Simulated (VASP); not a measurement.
# RbRhS3 (Pm-3m) in VASP: a series of runs

Runs on RbRhS3. Level: PBE. Tasks: single point, relaxation of cell and atoms.

Program: VASP 6.6.1. These are calculated values, not measurements. Logs are shortened: lines on timing, memory, paths and dates and some standing lists are left out, and cuts for length are marked.

### Step 1. The cell of the first run

The structure is cubic, space group Pm-3m (No. 221). The conventional cell has a = 4.813 Å, b = 4.813 Å, c = 4.813 Å, α = 90.00°, β = 90.00°, γ = 90.00°. Rb (site symmetry m-3m) has 12 S at 3.40 Å and 8 Rh at 4.17 Å within 4.5 Å. Rh (site symmetry m-3m) has 6 S at 2.41 Å within 3.2 Å. S (site symmetry 4/mmm) has 2 Rh at 2.41 Å within 3.2 Å.

### Step 2. Single point, PBE

INCAR reads:

```
PREC     = Accurate       # precision mode
ENCUT    = 520            # plane-wave cutoff, eV
EDIFF    = 1E-6           # SCF threshold, eV
ISMEAR   = -1             # smearing method
SIGMA    = 0.02           # smearing width, eV
LREAL    = False          # projectors in reciprocal space
LASPH    = True           # aspherical terms in the spheres
NELM     = 100            # most SCF steps
ALGO     = Normal         # electronic algorithm
ISIF     = 2              # what is computed and relaxed
LWAVE    = False          # write WAVECAR
LCHARG   = False          # write CHGCAR
GGA      = PE             # functional
NBANDS   = 29             # bands
```

KPOINTS reads:

```
Automatic mesh
0
Gamma
  4 4 4
```

POSCAR reads:

```
RbRhS3
1.0
    4.8132337023      0.0000000000      0.0000000000
    0.0000000000      4.8132337023      0.0000000000
    0.0000000000      0.0000000000      4.8132337023
Rb Rh S
1 1 3
Direct
    0.0000000000      0.0000000000      0.0000000000
    0.5000000000      0.5000000000      0.5000000000
    0.5000000000      0.5000000000      0.0000000000
    0.5000000000      0.0000000000      0.5000000000
    0.0000000000      0.5000000000      0.5000000000
```

Potentials or basis: VASP PAW PBE potentials, release 64 (Rb_sv, Rh_pv, S).

Command:

```
$ cat potpaw_PBE.64/Rb_sv/POTCAR potpaw_PBE.64/Rh_pv/POTCAR potpaw_PBE.64/S/POTCAR > POTCAR
$ mpirun -np 1 vasp_std > vasp.out
```

OUTCAR:

```text
PREC = Accurate
   ENCUT = 520
   EDIFF = 1E-6
   ISMEAR = -1
   LREAL = False
   LASPH = True
   NELM = 100
   ISIF = 2
   GGA = PE

 ion  position               nearest neighbor table
   1  0.000  0.000  0.000-   3 3.40   4 3.40   5 3.40   4 3.40   5 3.40   3 3.40   5 3.40   5 3.40
                             3 3.40   4 3.40   4 3.40   3 3.40   2 4.17   2 4.17   2 4.17   2 4.17
   2  0.500  0.500  0.500-   3 2.41   4 2.41   5 2.41   3 2.41   4 2.41   5 2.41   1 4.17   1 4.17
                             1 4.17   1 4.17   1 4.17   1 4.17   1 4.17   1 4.17
   3  0.500  0.500  0.000-   2 2.41   2 2.41   1 3.40   1 3.40   1 3.40   1 3.40
   4  0.500  0.000  0.500-   2 2.41   2 2.41   1 3.40   1 3.40   1 3.40   1 3.40
   5  0.000  0.500  0.500-   2 2.41   2 2.41   1 3.40   1 3.40   1 3.40   1 3.40

  LATTYP: Found a simple cubic cell.
 ALAT       =     4.8132337023

  Lattice vectors:

 A1 = (   4.8132337023,   0.0000000000,   0.0000000000)
 A2 = (   0.0000000000,   4.8132337023,   0.0000000000)
 A3 = (   0.0000000000,   0.0000000000,   4.8132337023)

Analysis of symmetry for initial positions (statically):
=====================================================================
 Subroutine PRICEL returns:
 Original cell was already a primitive cell.

 Routine SETGRP: Setting up the symmetry group for a
 simple cubic supercell.

 Subroutine GETGRP returns: Found 48 space group operations
 (whereof 48 operations were pure point group operations)
 out of a pool of 48 trial point group operations.

The static configuration has the point symmetry O_h .

Analysis of symmetry for dynamics (positions and initial velocities):
=====================================================================
 Subroutine PRICEL returns:
 Original cell was already a primitive cell.

 Routine SETGRP: Setting up the symmetry group for a
 simple cubic supercell.

 Subroutine GETGRP returns: Found 48 space group operations
 (whereof 48 operations were pure point group operations)
 out of a pool of 48 trial point group operations.

The dynamic configuration has the point symmetry O_h .

 Subroutine INISYM returns: Found 48 space group operations
 (whereof 48 operations are pure point group operations),
 and found     1 'primitive' translations

----------------------------------------------------------------------------------------

                                     Primitive cell

  volume of cell :     111.5092

  direct lattice vectors                    reciprocal lattice vectors
     4.813233702  0.000000000  0.000000000     0.207760533  0.000000000  0.000000000
     0.000000000  4.813233702  0.000000000     0.000000000  0.207760533  0.000000000
     0.000000000  0.000000000  4.813233702     0.000000000  0.000000000  0.207760533

  length of vectors
     4.813233702  4.813233702  4.813233702     0.207760533  0.207760533  0.207760533

  position of ions in fractional coordinates (direct lattice)
     0.000000000  0.000000000  0.000000000
     0.500000000  0.500000000  0.500000000
     0.500000000  0.500000000  0.000000000
     0.500000000  0.000000000  0.500000000
     0.000000000  0.500000000  0.500000000

  ion indices of the primitive-cell ions
   primitive index   ion index
                 1           1
                 2           2
                 3           3
                 4           4
                 5           5

----------------------------------------------------------------------------------------

 KPOINTS: Automatic mesh

Automatic generation of k-mesh.
 Grid dimensions read from file:
 generate k-points for:    4    4    4

 Generating k-lattice:

  Cartesian coordinates                     Fractional coordinates (reciprocal lattice)
     0.051940133  0.000000000  0.000000000     0.250000000  0.000000000  0.000000000
     0.000000000  0.051940133  0.000000000     0.000000000  0.250000000  0.000000000
     0.000000000  0.000000000  0.051940133     0.000000000  0.000000000  0.250000000

  Length of vectors
     0.051940133  0.051940133  0.051940133

  Shift w.r.t. Gamma in fractional coordinates (k-lattice)
     0.000000000  0.000000000  0.000000000

 Subroutine IBZKPT returns following result:
 ===========================================

 Found     10 irreducible k-points:

 Following reciprocal coordinates:
            Coordinates               Weight
  0.000000  0.000000  0.000000      1.000000
  0.250000  0.000000  0.000000      6.000000
  0.500000  0.000000  0.000000      3.000000
  0.250000  0.250000  0.000000     12.000000
  0.500000  0.250000  0.000000     12.000000
  0.500000  0.500000  0.000000      3.000000
  0.250000  0.250000  0.250000      8.000000
  0.500000  0.250000  0.250000     12.000000
  0.500000  0.500000  0.250000      6.000000
  0.500000  0.500000  0.500000      1.000000
   k-points           NKPTS =     10   k-points in BZ     NKDIM =     10   number of bands    NBANDS=     29
   number of dos      NEDOS =    301   number of ions     NIONS =      5
   total plane-waves  NPLWV =  46656
   dimension x,y,z NGX =    36 NGY =   36 NGZ =   36
   dimension x,y,z NGXF=    72 NGYF=   72 NGZF=   72
   ions per type =               1   1   3
   NGX,Y,Z   is equivalent  to a cutoff of  12.43, 12.43, 12.43 a.u.
   NGXF,Y,Z  is equivalent  to a cutoff of  24.87, 24.87, 24.87 a.u.
 SYSTEM =  unknown system
   PREC   = accura    normal or accurate (medium, high low for compatibility)
   ISTART =      0    job   : 0-new  1-cont  2-samecut
   ICHARG =      2    charge: 1-file 2-atom 10-const
   ISPIN  =      1    spin polarized calculation?
   LNONCOLLINEAR =      F non collinear calculations
   LSORBIT =      F    spin-orbit coupling
   LASPH  =      T    aspherical Exc in radial PAW
   ENCUT  =  520.0 eV  38.22 Ry    6.18 a.u.   8.95  8.95  8.95*2*pi/ulx,y,z
   NELM   =    100;   NELMIN=  2; NELMDL= -5     # of ELM steps
   EDIFF  = 0.1E-05   stopping-criterion for ELM
   LREAL  =      F    real-space projection
   EDIFFG = 0.1E-04   stopping-criterion for IOM
   NSW    =      0    number of steps for IOM
   IBRION =     -1    ionic relax: 0-MD 1-quasi-New 2-CG
   NFREE  =      0    steps in history (QN), initial steepest desc. (CG)
   ISIF   =      2    stress and relaxation
   ISYM   =      2    0-nonsym 1-usesym 2-fastsym
   POTIM  = 0.5000    time-step for ionic-motion
   TEBEG  =    0.0;   TEEND  =   0.0 temperature during run
   PSTRESS=    0.0 pullay stress
   NELECT =      42.0000    total number of electrons
   NUPDOWN=      -1.0000    fix difference up-down
   EMIN   =  10.00;   EMAX   =-10.00  energy-range for DOS
   EFERMI =   0.00;   METHOD = LEGACY
   ISMEAR =    -1;   SIGMA  =   0.02  broadening in eV -4-tet -1-fermi 0-gaus
   EFERMI_NEDOS =   21; number of points for ismear=-14 and -15
   IALGO  =     38    algorithm
   IMIX   =      4    mixing-type and parameters
     AMIX     =   0.40;   BMIX     =  1.00
     AMIX_MAG =   1.60;   BMIX_MAG =  1.00
  volume/ion in A,a.u.               =      22.30       150.50
  Fermi-wavevector in a.u.,A,eV,Ry     =   1.182282  2.234189 19.018089  1.397790
  Thomas-Fermi vector in A             =   2.318539
   LORBIT       =      0    0 simple, 1 ext, 2 COOP (PROOUT), +10 PAW based schemes
   GGA     = PE    functional components
   LHFCALC =     F    Hartree Fock is set to
   AEXX    =    0.0000 exact exchange contribution
   IVDW    =     0    specifies the selected vdW correction
   LEPSILON=     F    determine dielectric tensor
   LRPA    =     F    only Hartree local field effects (RPA)
 non-spin polarized calculation
  energy-cutoff  :      520.00
  volume of cell :      111.51
 maximum number of plane-waves:      3024
 NGX is ok and might be reduce to    36
   NGX = 17   NGY = 17   NGZ = 17

 number of electron      41.9999997 magnetization

 Free energy of the ion-electron system (eV)
  ---------------------------------------------------
  ext. energy  EPLUGINS =         0.00000000
  ---------------------------------------------------
  free energy    TOTEN  =       -21.07944732 eV

  energy without entropy =      -21.06748130  energy(sigma->0) =      -21.07346431

 E-fermi :   3.3959     XC(G=0):  -9.6934

 val. band max:        3.2961764749   @ k =   0.0000   0.0000   0.0000
 cond. band min:       3.4042668456   @ k =   0.2500   0.2500   0.0000
 fundamental gap:      0.1080903707
 Fermi energy:         3.3958516942

 k-point     1 :       0.0000    0.0000    0.0000
  band No.  band energies     occupation
      1     -43.1917      2.00000
      2     -43.1917      2.00000
      3     -43.1917      2.00000
      4     -21.8291      2.00000
      5      -9.6198      2.00000
      6      -8.2313      2.00000
[... 21 lines left out ...]
     28       9.3372      0.00000
     29      10.3169      0.00000

 k-point     2 :       0.2500    0.0000    0.0000
  band No.  band energies     occupation
      1     -43.1921      2.00000
      2     -43.1917      2.00000
      3     -43.1917      2.00000
      4     -21.8267      2.00000
      5      -9.4890      2.00000
      6      -8.3121      2.00000
[... 21 lines left out ...]
     28      10.4270      0.00000
     29      10.5749      0.00000

 k-point     3 :       0.5000    0.0000    0.0000
  band No.  band energies     occupation
      1     -43.1926      2.00000
      2     -43.1917      2.00000
      3     -43.1917      2.00000
      4     -21.8243      2.00000
      5      -9.3556      2.00000
      6      -8.3695      2.00000
[... 21 lines left out ...]
     28      10.9080      0.00000
     29      12.1520      0.00000

 k-point     4 :       0.2500    0.2500    0.0000
  band No.  band energies     occupation
      1     -43.1921      2.00000
      2     -43.1921      2.00000
      3     -43.1917      2.00000
      4     -21.8245      2.00000
      5      -9.3205      2.00000
      6      -8.3525      2.00000
[... 149 lines left out ...]
     28      11.4071      0.00000
     29      11.4763      0.00000

 k-point     9 :       0.5000    0.5000    0.2500
  band No.  band energies     occupation
      1     -43.1925      2.00000
      2     -43.1925      2.00000
      3     -43.1921      2.00000
      4     -21.8184      2.00000
      5      -8.5357      2.00000
      6      -8.3822      2.00000
[... 21 lines left out ...]
     28      10.6429      0.00000
     29      12.0232      0.00000

 k-point    10 :       0.5000    0.5000    0.5000
  band No.  band energies     occupation
      1     -43.1925      2.00000
      2     -43.1925      2.00000
      3     -43.1925      2.00000
      4     -21.8165      2.00000
      5      -8.2961      2.00000
      6      -8.2961      2.00000
[... 21 lines left out ...]
     28       9.7041      0.00000
     29      12.4353      0.00000

------------------------ aborting loop because EDIFF is reached ----------------------------------------

  FORCE on cell =-STRESS in cart. coord.  units (eV):
  Direction    XX          YY          ZZ          XY          YZ          ZX
  --------------------------------------------------------------------------------------
  -------------------------------------------------------------------------------------
  Total       -0.0125921     -0.0125921     -0.0125921     -0.0000000      0.0000000      0.0000000
  in kB       -0.1809244     -0.1809244     -0.1809244     -0.0000000      0.0000000      0.0000000
  external PRESSURE =      -0.1809244 kB  Pullay stress =       0.0000000 kB

 VOLUME and BASIS-vectors are now :
 -----------------------------------------------------------------------------
  energy-cutoff  :      520.00
  volume of cell :      111.51
      direct lattice vectors                 reciprocal lattice vectors
     4.813233702  0.000000000  0.000000000     0.207760533  0.000000000  0.000000000
     0.000000000  4.813233702  0.000000000     0.000000000  0.207760533  0.000000000
     0.000000000  0.000000000  4.813233702     0.000000000  0.000000000  0.207760533

 POSITION                                       TOTAL-FORCE (eV/Angst)
 -----------------------------------------------------------------------------------
      0.00000      0.00000      0.00000         0.000000      0.000000      0.000000
      2.40662      2.40662      2.40662         0.000000      0.000000      0.000000
      2.40662      2.40662      0.00000         0.000000      0.000000      0.000000
      2.40662      0.00000      2.40662         0.000000      0.000000      0.000000
      0.00000      2.40662      2.40662         0.000000      0.000000      0.000000
 -----------------------------------------------------------------------------------
    total drift:                                0.000000      0.000000      0.000000

  FREE ENERGIE OF THE ION-ELECTRON SYSTEM (eV)
  ---------------------------------------------------
  free  energy   TOTEN  =       -21.0794473152 eV

  energy  without entropy=      -21.0674812956  energy(sigma->0) =      -21.07346431
```

It took 54 s on 1 thread of AMD EPYC 7R13, shared host; peak memory 0.21 GiB.

Results:

```yaml
Free_energy: -21.0794 eV
Pressure: 0.0 GPa
Band_gap_on_the_k_mesh: zero (bands 21 and 22 overlap by 0.72 eV)
```

Levels at points of the mesh, in eV from the Fermi level:
```
           k point  band 18  band 19  band 20  band 21  band 22  band 23  band 24  band 25
(0.00, 0.00, 0.00)    -1.23    -0.89    -0.89    -0.89    -0.10    -0.10    -0.10     4.12
(0.50, 0.00, 0.00)    -1.45    -1.21    -0.52    -0.52     0.26     0.26     1.08     6.97
(0.50, 0.50, 0.00)    -1.38    -0.24    -0.23     0.11     0.11     0.34     4.41     7.60
(0.50, 0.50, 0.50)     0.03     0.03     0.40     0.40     0.40     4.44     4.44     5.47
```

### Step 3. Relaxation of cell and atoms, PBE

This run uses another cell than the first one, of 24.70 Å³/atom.

INCAR reads:

```
ALGO = Normal ; EDIFF = 1E-6
EDIFFG = -0.01 ; ENCUT = 600
GGA = PE ; IBRION = 2
ISIF = 3 ; ISMEAR = -1
LASPH = T ; LCHARG = F
LREAL = F ; LWAVE = F
NELM = 80 ; NSW = 100
PREC = Accurate ; SIGMA = 0.02
```

KPOINTS reads:

```
k-points
0
Gamma
  4 4 4
```

Edit POSCAR of step 2 so:

```diff
@@ -2,5 +2,5 @@
 1.0
-    4.8132337023      0.0000000000      0.0000000000
-    0.0000000000      4.8132337023      0.0000000000
-    0.0000000000      0.0000000000      4.8132337023
+    4.9797000000      0.0000000000      0.0000000000
+    0.0000000000      4.9797000000      0.0000000000
+    0.0000000000      0.0000000000      4.9797000000
 Rb Rh S
```

Potentials or basis: VASP PAW PBE potentials, release 64 (Rb_sv, Rh_pv, S).

Command:

```
$ cat potpaw_PBE.64/Rb_sv/POTCAR potpaw_PBE.64/Rh_pv/POTCAR potpaw_PBE.64/S/POTCAR > POTCAR
$ mpirun -np 1 vasp_std > vasp.out
```

Run time: 2.6 min. Hardware: 1 thread of AMD EPYC 7R13, shared host; peak memory 0.27 GiB.

Results (log left out):

```
Free energy                           : -21.0821 eV
Relaxed volume                        : 22.29 Å³/atom
Relaxed cell                          : a = 4.812 Å, b = 4.812 Å, c = 4.812 Å, α = 90.00°, β = 90.00°, γ = 90.00°
Space group after relaxing (to 0.1 Å) : Pm-3m (No. 221)
Energy gained by relaxing             : 43.5 meV/atom
Ionic steps                           : 3
Pressure after relaxing               : 0.0 GPa
Band gap on the k mesh                : zero (bands 21 and 22 overlap by 0.72 eV)
```

Step by step:
```
step  energy change (eV)  largest force (eV/Å)  pressure (GPa)  volume (Å³)
   1              0.0000                0.0000           -5.26       123.48
   2             -0.2107                0.0000            1.19       109.55
   3             -0.2176                0.0000            0.00       111.45
```

Final structure:
```
CELL_PARAMETERS angstrom
4.81236 0.00000 0.00000
0.00000 4.81236 0.00000
0.00000 0.00000 4.81236
ATOMIC_POSITIONS crystal
Rb 0.00000 0.00000 0.00000
Rh 0.50000 0.50000 0.50000
S 0.50000 0.50000 0.00000
S 0.50000 0.00000 0.50000
S 0.00000 0.50000 0.50000
```

Levels at points of the mesh, in eV from the Fermi level:
```csv
k point,band 18,band 19,band 20,band 21,band 22,band 23,band 24,band 25
"(0.00, 0.00, 0.00)",-1.23,-0.89,-0.89,-0.89,-0.10,-0.10,-0.10,4.12
"(0.50, 0.00, 0.00)",-1.45,-1.21,-0.52,-0.52,0.26,0.26,1.08,6.97
"(0.50, 0.50, 0.00)",-1.38,-0.24,-0.23,0.11,0.11,0.34,4.41,7.60
"(0.50, 0.50, 0.50)",0.03,0.03,0.40,0.40,0.40,4.45,4.45,5.47
```

The gap in the log of VASP goes by the Fermi energy; the results here count the filled bands.